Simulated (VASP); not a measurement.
Given:

```yaml
crystal:
  lattice:
    - [3.05200, 0.00000, 0.00000]
    - [-1.52600, 2.64311, 0.00000]
    - [0.00000, 0.00000, 4.65934]
  atoms:
    - { symbol: W, position: [0.33333, 0.66667, 0.74463] }
    - { symbol: W, position: [0.66667, 0.33333, 0.25537] }
    - { symbol: C, position: [0.00000, 0.00000, 0.00000] }
```

All values below come from r2SCAN meta-GGA, VASP's PBE PAW potentials (set 64) (plane waves; VASP). Numerical set-up: 520 eV cut-off, 13×13×8 Γ-centred mesh, tetrahedra with Blöchl corrections, potentials W_sv C.

For a metal the tetrahedron method with Blöchl corrections gives inexact stress and forces.

Problem. Give the force on each atom (eV/Å).

Solution. 
```tsv
atom	Fx	Fy	Fz
W1	0.000	0.000	0.186
W2	0.000	0.000	-0.186
C3	0.000	0.000	0.000
```

Problem. Give the stress tensor in GPa (positive for a compressed cell).

Solution. 
```
 0.17   0.00   0.00
 0.00   0.17   0.00
 0.00   0.00  -0.67
```
The pressure is its mean diagonal, -0.11 GPa.

The structure comes from a computed database's W2C entry (P-3m1); how it stands against other phases isn't given here. It was relaxed first.
